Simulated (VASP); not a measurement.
Calculation: PBEsol GGA with spin-orbit coupling, VASP's PBE PAW potentials (set 64) (plane waves; VASP).

A VASP calculation is set up with these files.

**POSCAR**
```
InBi
5.1554350
  0.9403594459   0.0000000000   0.0000000000
  0.0000000000   0.9403594459   0.0000000000
  0.0000000000   0.0000000000   1.0000000000
In Bi
2 2
direct
  0.5000000000   0.5000000000   0.0000000000
  0.0000000000   0.0000000000   0.0000000000
  0.5000000000   0.0000000000   0.3600100000
  0.0000000000   0.5000000000   0.6399900000
```

KPOINTS:
```
Automatic mesh
0
Gamma
5 5 5
0 0 0
```

INCAR:
```
# general
SYSTEM        = InBi
PREC          = Accurate
ENCUT         = 300   # plane-wave cut-off (eV)
LREAL         = .False.   # projection in real space or not
LASPH         = .True.

# electronic loop
EDIFF         = 1E-6
NELM          = 100   # most electronic steps
ALGO          = Normal
LMAXMIX       = 4   # l cut-off of mixed one-centre charges

# smearing
ISMEAR        = 0   # Gaussian
SIGMA         = 0.272   # width (eV)

# functional
GGA           = PS   # PBEsol
GGA_COMPAT    = .False.

# spin
MAGMOM        = 0.0 0.0 0.0 0.0 0.0 0.0 0.0 0.0 0.0 0.0 0.0 0.0
LSORBIT       = .True.
LNONCOLLINEAR = .True.

# ions
ISIF          = 2

# output
LWAVE         = .False.
LCHARG        = .False.
LORBIT        = 11
```

POTCAR, in this order: In_d Bi_d (PBE.64 set). Program: vasp_ncl.

Q: Predict the energy per atom (σ→0), largest force, band gap (on the k-mesh).

A: 
```
Quantity                                                    Result
------------------------  ----------------------------------------
energy per atom (σ→0)                               -4.075 eV/atom
band gap (on the k-mesh)  none (metal, semimetal or under 0.01 eV)
largest force                                      0.00696 Ha/bohr
```

File OSZICAR:
```
...
DAV:   6    -0.163357613026E+02    0.96977E-01   -0.20073E-01  3260   0.533E+00    0.193E+00
DAV:   7    -0.163142552275E+02    0.21506E-01   -0.70164E-02  2934   0.220E+00    0.797E-01
DAV:   8    -0.163132896761E+02    0.96555E-03   -0.77243E-03  3074   0.699E-01    0.299E-01
DAV:   9    -0.163127421329E+02    0.54754E-03   -0.17202E-03  3078   0.433E-01    0.950E-02
DAV:  10    -0.163127310394E+02    0.11093E-04   -0.22708E-04  3406   0.166E-01    0.312E-02
DAV:  11    -0.163127344082E+02   -0.33687E-05   -0.21253E-05  3216   0.412E-02    0.124E-02
DAV:  12    -0.163127342823E+02    0.12583E-06   -0.24048E-06  2190   0.114E-02
   1 F= -.16312734E+02 E0= -.16299863E+02  d E =-.257417E-01  mag=    -0.0000    -0.0000    -0.0000
```

The structure comes from a computed database's InBi entry (P4/nmm); how it stands against other phases isn't given here. The cell was not relaxed at this level. The run is one of a series of settings (GGA_COMPAT = .FALSE., LNONCOLLINEAR = .TRUE., LSORBIT = .TRUE., MAGMOM = 0.0 0.0 0.0 0.0 0.0 0.0 0.0 0.0 0.0 0.0 0.0 0.0, program vasp_ncl against the base run), some of them coarse on purpose.
